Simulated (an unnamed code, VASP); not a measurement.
# Cross-check of NbC (NbC strained to the junction's net) between VASP and the unnamed code

One calculation is typed for both programs; each brings its own data sets. How far apart do they land? The cell is generated by rule, not measured, and may not be a known phase. The structure shown is the end of the unnamed-code relaxation below.

Calculated with the unnamed code; plane waves, with VASP 6.6.1 beside it; PBE.

## (1) Starting point

Symmetry: I4/mmm, No. 139, tetragonal system. The conventional cell has a = 3.253 Å, b = 3.253 Å, c = 4.451 Å, α = 90.00°, β = 90.00°, γ = 90.00°. Nearest to C lie 6 Nb at 2.23 to 2.30 Å. Nb has 6 C at 2.23 to 2.30 Å nearest. Farther neighbours are not listed.

## (2) the unnamed code: relaxation, PBE

The unnamed code runs on its default PAW (the set named soft_2) files.

This run makes the geometry at which the two programs are then compared.

input.yaml reads:

```yaml
crystal:
  lattice:
    - [3.253, 0.0, 0.0]
    - [0.0, 3.253, 0.0]
    - [0.0, 0.0, 4.4296942971]
  atoms:
    - { symbol: C, position: [0.0, 0.0, 0.0] }
    - { symbol: Nb, position: [0.5, 0.5, 0.0] }
    - { symbol: C, position: [0.5, 0.5, 0.5] }
    - { symbol: Nb, position: [0.0, 0.0, 0.5] }
kpoints:
  mp_grid: { grid: [10, 10, 7] }
scf:
  occupations: { method: fermi_dirac, width: 0.1 }
  max_iter: 150
hamiltonian:
  xc: pbe
relax:
  f_tol: 0.01
  max_steps: 40
  cell: { fix: [a, b, angles] }
```

Launch:

```
dft run input.yaml --threads 4 --pin off --max-ram 10240MiB --backend cpu --events-out ev --progress --plain --runs-dir out
```

Numbers of over 12 decimals in the logs are rounded to 6 here.

Log:

```text
Engine: dft, aarch64-unknown-linux-gnu
Pseudopotentials: kind: paw
Pseudopotential: C, paw, valence charge 4, recommended cutoff 420 eV (normal), C.paw
Pseudopotential: Nb, paw, valence charge 13, recommended cutoff 420 eV (normal), Nb.paw
Functional definition: PBE
  parameter kappa = 0.804
  parameter beta = 0.066725
  exchange = pbe_x(kappa = kappa, mu = beta*pi^2/3)
  correlation = pbe_c(beta = beta)
Crystal: 4 atoms, lattice volume = 46.875 Å³
Basis set: ecut = 420 eV, 935 PW (Γ), exchange–correlation on 48×48×60 points (8 copies of the dense FFT grid, shifted against one another)
Bands: 21, of which v1, the nominal top of the filled ones, is band 17 counted from 1 (16 counted from 0)
Symmetry: 32 space group operations
Space group: I4/mmm (ITA 139), of the structure as read, at distance tolerance 3.6e-5 Å
k-points: 84 of 700
Non-local potential: C, projectors of the file, l = 0: 2, l = 1: 2, l = 2: 1
Non-local potential: Nb, projectors of the file, l = 0: 3, l = 1: 2, l = 2: 2, l = 3: 1
PAW form: soft (Blöchl's): semilocal exchange-correlation on the pseudo side does not see the compensation charge
PAW one-centre angular grid: C, 110 points (default); XC on 64 Gauss nodes
PAW one-centre angular grid: Nb, 590 points (default); XC on 64 Gauss nodes
Initial density: superposition of atomic densities (neutral atoms: chi_scale 0, normalization atom), corrected by the library's trained network
Initial wavefunctions: pseudopotential atomic-orbital guess
Functional: x = pbe(κ = 0.804, μ = 0.219515), c = pbe(β = 0.066725)
SCF iter   1: F=—  HF=-9608.530558 eV  |F-HF|=—  |Δ(HF+E_count)|=         —  Δρ=4.69e-3  dr2=1.30e-2  ethr=1.77e-3  ⟨swp⟩=5.1  Hψ=17226  notcnv=0  defer=4
automatic band count: the SCF goes on with 25 bands, as 21 were too few: the levels above may hold too much charge
preconditioner: auto → Kerker (q_TF=auto, 2.586 Å⁻¹)  [metal: Δε(μ)=0.067 eV  Ē_g=8.582 eV  σ=0.100 eV  W_gap=0.16  n_scr=14 (ndim 8)  ℏωp=23.0 eV  f_vac=0.000  D(μ)=1.42/eV (n_scr^D=6)]
SCF iter   2: F=—  HF=-9608.528156 eV  |F-HF|=—  |Δ(HF+E_count)|=   2.40e-3  Δρ=2.66e-3  dr2=4.26e-3  ethr=3.83e-5  ⟨swp⟩=1.1  Hψ=2778  notcnv=0  defer=2
SCF iter   3: F=—  HF=-9608.527354 eV  |F-HF|=—  |Δ(HF+E_count)|=   8.02e-4  Δρ=2.71e-4  dr2=1.78e-5  ethr=1.25e-5  ⟨swp⟩=2.0  Hψ=2680  notcnv=0  defer=2
SCF iter   4: F=—  HF=-9608.527435 eV  |F-HF|=—  |Δ(HF+E_count)|=   8.13e-5  Δρ=8.15e-5  dr2=3.66e-6  ethr=5.25e-8  ⟨swp⟩=2.0  Hψ=2844  notcnv=0  defer=2
SCF iter   5: F=—  HF=-9608.527435 eV  |F-HF|=—  |Δ(HF+E_count)|=   4.37e-7  Δρ=1.94e-5  dr2=2.05e-7  ethr=1.08e-8  ⟨swp⟩=2.2  Hψ=2414  notcnv=0  defer=2
SCF iter   6: F=-9608.527435 eV  HF=-9608.527435 eV  |F-HF|=1.45e-9  |Δ(HF+E_count)|=   3.14e-8  Δρ=1.96e-6  dr2=2.21e-9  ethr=2.94e-10  ⟨swp⟩=4.0  Hψ=5945  notcnv=0
SCF 1 converged in 6 iterations: F = -9608.527435 eV  dr2 = 2.21e-9
  greatest PAW one-centre occupation: 0.998 electrons in one spin orbital (limit 2), on the Nb atom at site 3 (counted from 0), in its partial waves of l = 0
relax step   1: F+E_penalty+E_count = -9608.52743478 eV  Δ(F+E_penalty+E_count) = +0.000e0 eV  max|allowed force component| = 6.779e-30 eV/Å  Δτ_max = 0.0000 Å  P = -9.708 GPa  Ω = 46.875 Å³  fix = [a, b, alpha, beta, gamma]  reactions: a -16.205, b -16.205 GPa  (6 SCF iters, dr2 threshold 1.00e-7 eV, accepted)
[...]
relax step   2: F+E_penalty+E_count = -9608.52932579 eV  Δ(F+E_penalty+E_count) = -1.891e-3 eV  max|allowed force component| = 2.687e-30 eV/Å  Δτ_max = 0.0000 Å  P = -11.322 GPa  Ω = 47.130 Å³  energy of the carried Pulay correction = -3.572e-4 eV  fix = [a, b, alpha, beta, gamma]  reactions: a -16.771, b -16.771 GPa  (6 SCF iters, dr2 threshold 4.00e-7 eV, accepted)
[...]
relax step   3: F+E_penalty+E_count = -9608.52940604 eV  Δ(F+E_penalty+E_count) = -8.025e-5 eV  max|allowed force component| = 1.018e-29 eV/Å  Δτ_max = 0.0000 Å  P = -11.141 GPa  Ω = 47.101 Å³  energy of the carried Pulay correction = -3.164e-4 eV  fix = [a, b, alpha, beta, gamma]  reactions: a -16.707, b -16.707 GPa  (6 SCF iters, dr2 threshold 4.00e-7 eV, accepted)
[...]
relax step   4: F+E_penalty+E_count = -9608.52972410 eV  Δ(F+E_penalty+E_count) = -3.181e-4 eV  max|allowed force component| = 1.134e-30 eV/Å  Δτ_max = 0.0000 Å  P = -11.134 GPa  Ω = 47.101 Å³  fix = [a, b, alpha, beta, gamma]  reactions: a -16.703, b -16.703 GPa  stress off target by 2.24e-3 GPa on what of the cell is left free  SCF on the basis re-selected at this cell (its energy is not comparable with the rows above)  (6 SCF iters)
basis re-selected at this cell: Δ(F+E_penalty+E_count) = -3.181e-4 eV, ΔP = +0.007 GPa vs the last step (what re-selecting the basis moved, of the pressure what is left beyond the Pulay correction that the steps carried, after the strain that the cell walked since its last selection, with what the two solves' SCF thresholds leave and, on support functions, any second-order correction that the steps lacked; it is no m [...]
SCF converged after 6 iterations
Free energy (F): -9608.529724 eV
Harris-Foulkes:  -9608.529724 eV  (|F-HF|=1.82e-12)
Internal energy: -9608.480975 eV  (E = F + TS)
E sigma→0 (E₀):  -9608.505349 eV
Entropy (-TS):   -0.048749 eV (-12.187 meV/atom)
Fermi energy:    17.687026 eV
--- Per-component energies (eV) ---
  E_band       = -101.248274
  E_kinetic    = 961.184004
  E_local      = -1469.716786  (includes V_loc(G=0)·N_el)
  E_nonlocal   = 287.140310
  E_hartree    = 445.172658
  E_xc         = -447.829671
  E_vxc        = -545.963112  (∫ρ·V_xc dr)
  E_paw        = -6342.173684  (= ΣΔE_a)
  E_vpaw       = -224.238032  (= ΣTr[D̂ρ^β])
  E_aug_tail   = 0.000024  (compensation charges beyond the density's cutoff)
  E_ewald      = -3042.257831
  E_smearing   = -0.048749  (= −TS)
  E_closure    = -0.000000  (closes the sum)
  Σ components = -9608.529724   (vs F -9608.529724, Δ=0.00e0)
--- Forces (eV/Å), atoms counted from 1 ---
  atom   1  C      0.00000000    -0.00000000     0.00000000
  atom   2  Nb     0.00000000     0.00000000     0.00000000
  atom   3  C      0.00000000    -0.00000000     0.00000000
  atom   4  Nb     0.00000000     0.00000000     0.00000000
  max |Σ_I F_I| component: 3.35e-30 eV/Å
--- Stress (GPa, compression-positive) ---
      -16.702863      -0.000000       0.000000
        0.000000     -16.702863       0.000000
        0.000000       0.000000       0.002240
  P = ⅓ Tr σ = -11.1345 GPa (-111.345 kbar)
--- Relaxed structure (3 steps of the walk, 3 accepted, 1 SCFs on fresh bases) ---
  F+E_penalty+E_count = -9608.52972410 eV   max|allowed force component| = 1.134e-30 eV/Å   (the final SCF, on the basis selected at the relaxed cell)
  cell:  # Å, volume = 47.1006 Å³
    - [3.253, 0, 0.0]
    - [0, 3.253, 0.0]
    - [0.0, 0.0, 4.451011]
  atoms:
    - { symbol: C, position: [0, 0, 0.0] }
    - { symbol: Nb, position: [0.5, 0.5, 0.0] }
    - { symbol: C, position: [0.5, 0.5, 0.5] }
    - { symbol: Nb, position: [0, 0, 0.5] }
```

The job ended after 3.7 s (4 threads of Arm Neoverse V2, shared host; peak memory 0.39 GiB).

## (3) VASP: single point, PBE

The same cell, functional, mesh and smearing now go to VASP, with its own data sets.

Lines of VASP's logs that name or quote its potential files are left out.

INCAR reads:

```
PREC = Accurate ; ENCUT = 520
EDIFF = 1E-6 ; ISMEAR = -1
SIGMA = 0.1 ; LREAL = False
LASPH = True ; NELM = 60
ALGO = Normal ; ISIF = 2
LWAVE = False ; LCHARG = False
GGA = PE ; NBANDS = 25
```

POSCAR reads:

```
NbC
1.0
    3.2530000000      0.0000000000      0.0000000000
    0.0000000000      3.2530000000      0.0000000000
    0.0000000000      0.0000000000      4.4510108798
C Nb
2 2
Direct
    0.0000000000      0.0000000000      0.0000000000
    0.5000000000      0.5000000000      0.5000000000
    0.5000000000      0.5000000000      0.0000000000
    0.0000000000      0.0000000000      0.5000000000
```

KPOINTS reads:

```
Automatic mesh
0
Gamma
  10 10 7
```

Potentials, in the order of the species: C and Nb_sv (PBE family, release 64).

Launch:

```
mpirun -np 1 vasp_std > vasp.out
```

Log:

```text
[banner, memory and clock lines left out]
POSCAR found type information on POSCAR C Nb
 POSCAR found :  2 types and       4 ions
 LDA part: xc-table for (Slater+PW92), standard interpolation
 POSCAR, INCAR and KPOINTS ok, starting setup
 FFT: planning ... GRIDC
 FFT: planning ... GRID_SOFT
 FFT: planning ... GRID
 WAVECAR not read
 entering main loop
N       E                     dE             d eps       ncg     rms          rms(c)
DAV:   1     0.351178927640E+03    0.35118E+03   -0.18657E+04  4200   0.142E+03
DAV:   2    -0.177218954668E+02   -0.36890E+03   -0.35510E+03  4963   0.534E+02
DAV:   3    -0.469600096607E+02   -0.29238E+02   -0.28561E+02  7712   0.115E+02
DAV:   4    -0.485441012207E+02   -0.15841E+01   -0.15769E+01  6111   0.225E+01
DAV:   5    -0.486177392100E+02   -0.73638E-01   -0.73603E-01  7471   0.458E+00    0.176E+01
DAV:   6    -0.412603467573E+02    0.73574E+01   -0.33965E+01  5946   0.369E+01    0.516E+00
DAV:   7    -0.409896220595E+02    0.27072E+00   -0.23124E+00  6649   0.107E+01    0.310E+00
DAV:   8    -0.409832114491E+02    0.64106E-02   -0.29189E-01  6229   0.349E+00    0.645E-01
DAV:   9    -0.409844216379E+02   -0.12102E-02   -0.29404E-02  6866   0.945E-01    0.539E-01
DAV:  10    -0.409850178223E+02   -0.59618E-03   -0.40725E-03  5395   0.587E-01    0.911E-02
DAV:  11    -0.409849930226E+02    0.24800E-04   -0.49168E-04  6240   0.175E-01    0.232E-02
DAV:  12    -0.409849912871E+02    0.17356E-05   -0.16700E-05  6416   0.349E-02    0.100E-02
DAV:  13    -0.409849897831E+02    0.15040E-05   -0.95180E-06  6131   0.302E-02    0.477E-03
DAV:  14    -0.409849898415E+02   -0.58437E-07   -0.66809E-07  3409   0.956E-03
   1 F= -.40984990E+02 E0= -.40960589E+02  d E =-.488009E-01
```

OUTCAR, selected parts (step 3):

```text
 ion  position               nearest neighbor table
   1  0.000  0.000  0.000-   4 2.23   4 2.23   3 2.30   3 2.30   3 2.30   3 2.30
   2  0.500  0.500  0.500-   3 2.23   3 2.23   4 2.30   4 2.30   4 2.30   4 2.30
   3  0.500  0.500  0.000-   2 2.23   2 2.23   1 2.30   1 2.30   1 2.30   1 2.30
   4  0.000  0.000  0.500-   1 2.23   1 2.23   2 2.30   2 2.30   2 2.30   2 2.30

   2 primitive cells build up your supercell.

   2 primitive cells build up your supercell.

----------------------------------------------------------------------------------------

  volume of cell :      23.5503

  direct lattice vectors                    reciprocal lattice vectors
    -1.626500000 -1.626500000 -2.225505440     0.000000000 -0.307408546 -0.224668065
     1.626500000  1.626500000 -2.225505440     0.307408546 -0.000000000 -0.224668065
     1.626500000 -1.626500000  2.225505440     0.307408546 -0.307408546  0.000000000

 Following reciprocal coordinates:
            Coordinates               Weight
  0.000000  0.000000  0.000000      1.000000
  0.100000  0.000000  0.000000      4.000000
  0.200000  0.000000  0.000000      4.000000
  0.300000  0.000000  0.000000      4.000000
  0.400000  0.000000  0.000000      4.000000
  0.500000  0.000000  0.000000      2.000000
  0.100000  0.100000  0.000000      4.000000
  0.200000  0.100000  0.000000      8.000000
  0.300000  0.100000  0.000000      8.000000
  0.400000  0.100000  0.000000      8.000000
  0.500000  0.100000  0.000000      4.000000
[...]
19      13.0328      0.00001
     20      13.6808      0.00000
     21      14.6909      0.00000
     22      14.6949      0.00000
     23      14.8589      0.00000
     24      16.3825      0.00000
     25      16.9416      0.00000

 k-point    17 :       0.4000    0.3000    0.0000
  band No.  band energies     occupation
      1     -43.9592      2.00000
      2     -43.9374      2.00000
      3     -20.3258      2.00000
      4     -20.2859      2.00000
      5     -20.0925      2.00000
      6     -20.0075      2.00000
      7     -19.9801      2.00000
      8     -19.9543      2.00000
      9       0.2108      2.00000
     10       0.4579      2.00000
     11       6.7941      2.00000
     12       7.4039      2.00000
     13       7.7734      2.00000
     14       8.2596      2.00000
     15       8.3403      2.00000
     16       9.7176      2.00000
     17      10.4222      2.00000
     18      11.7320      1.31173
     19      13.5729      0.00000
     20      14.1361      0.00000
     21      14.8908      0.00000
     22      14.8950      0.00000
     23      14.9007      0.00000
     24      15.7224      0.00000
     25      17.4466      0.00000

 k-point    18 :       0.5000    0.3000    0.0000
  band No.  band energies     occupation
      1     -43.9460      2.00000
      2     -43.9460      2.00000
      3     -20.3312      2.00000
      4     -20.3312      2.00000
      5     -20.0334      2.00000
      6     -20.0334      2.00000
      7     -19.9801      2.00000
      8     -19.9801      2.00000
      9       0.3221      2.00000
     10       0.3221      2.00000
     11       7.1177      2.00000
     12       7.1177      2.00000
     13       7.9411      2.00000
     14       7.9411      2.00000
     15       9.0638      2.00000
     16       9.0638      2.00000
     17      11.0281      1.99908
     18      11.0281      1.99908
     19      14.2663      0.00000
     20      14.2663      0.00000
     21      14.9360      0.00000
     22      14.9360      0.00000
     23      15.0450      0.00000
     24      15.0450      0.00000
     25      17.9402      0.00000

 k-point    19 :       0.4000    0.4000    0.0000
  band No.  band energies     occupation
      1     -43.9480      2.00000
      2     -43.9366      2.00000
      3     -20.3670      2.00000
      4     -20.3468      2.00000
      5     -20.0579      2.00000
      6     -20.0068      2.00000
      7     -19.9987      2.00000
      8     -19.9781      2.00000
      9       0.1044      2.00000
     10       0.2203      2.00000
     11       7.2630      2.00000
     12       7.7445      2.00000
     13       7.8203      2.00000
     14       8.1218      2.00000
     15       9.1453      2.00000
     16      10.2983      2.00000
     17      10.4250      2.00000
     18      11.1936      1.99520
     19      13.4241      0.00000
     20      14.4312      0.00000
     21      14.7621      0.00000
     22      14.8884      0.00000
     23      14.9105      0.00000
     24      14.9614      0.00000
     25      17.4065      0.00000

 [... further k-points ...]

------------------------ aborting loop because EDIFF is reached ----------------------------------------

  FORCE on cell =-STRESS in cart. coord.  units (eV):
  Direction    XX          YY          ZZ          XY          YZ          ZX
  --------------------------------------------------------------------------------------
  augment    40.81229    40.81229    41.58406     0.00000    -0.00000     0.00000
  -------------------------------------------------------------------------------------
  Total       -5.0202746     -5.0202746     -0.1145520      0.0000000     -0.0000000      0.0000000
  in kB     -170.7698813   -170.7698813     -3.8966067      0.0000000     -0.0000000      0.0000000
  external PRESSURE =    -115.1454564 kB  Pullay stress =       0.0000000 kB

 VOLUME and BASIS-vectors are now :
 -----------------------------------------------------------------------------
  energy-cutoff  :      520.00
  volume of cell :       47.10
      direct lattice vectors                 reciprocal lattice vectors
     3.253000000  0.000000000  0.000000000     0.307408546  0.000000000  0.000000000
     0.000000000  3.253000000  0.000000000     0.000000000  0.307408546  0.000000000
     0.000000000  0.000000000  4.451010880     0.000000000  0.000000000  0.224668065

 POSITION                                       TOTAL-FORCE (eV/Angst)
 -----------------------------------------------------------------------------------
      0.00000      0.00000      0.00000        -0.000000     -0.000000      0.000000
      1.62650      1.62650      2.22551        -0.000000     -0.000000      0.000000
      1.62650      1.62650      0.00000         0.000000      0.000000     -0.000000
      0.00000      0.00000      2.22551        -0.000000     -0.000000      0.000000
 -----------------------------------------------------------------------------------
    total drift:                                0.000000     -0.000000     -0.000000

  FREE ENERGIE OF THE ION-ELECTRON SYSTEM (eV)
  ---------------------------------------------------
  free  energy   TOTEN  =       -40.9849898415 eV

  energy  without entropy=      -40.9361888945  energy(sigma->0) =      -40.96058937

[... 5 further parts left out ...]
```

The run ends at a pressure of -11.51 GPa.

## (4) Comparison

Known differences besides the potentials themselves: the cutoff is 420 eV in the unnamed code and 520 eV in VASP; the unnamed code's pressure holds a Pulay correction, VASP's none. Total energies have different zeros and are not compared.

The two programs side by side:

| quantity | unnamed code | VASP | difference |
| --- | --- | --- | --- |
| pressure (GPa) | -11.13 | -11.51 | +0.38 |

## (5) What came out

```
difference in pressure (single point, PBE) : 0.38 GPa
```

**Reading.** The difference in pressure is 0.38 GPa (single point, PBE), within the 1 GPa picked in this series as the mark of a large difference. 1 further pair of this series is not shown here. Such differences can come from data sets, numerical settings and the points named under the comparisons, not from the functional's error against experiment.

[Lines on the potential files, build, host, timing and source positions are cut from VASP's logs without a mark.]

[Logs are printed without paths, hosts, clocks, repeated set-up lines and the standing remarks that a program may print on its own settings, such as how far it seeks lower states.]

[Hosts, paths, dates, database ids (printed as entryN), source tags and the programs' standing remarks are cut or masked in the printed files.]

[VASP runs that did not converge can be left out without a line of their own.]
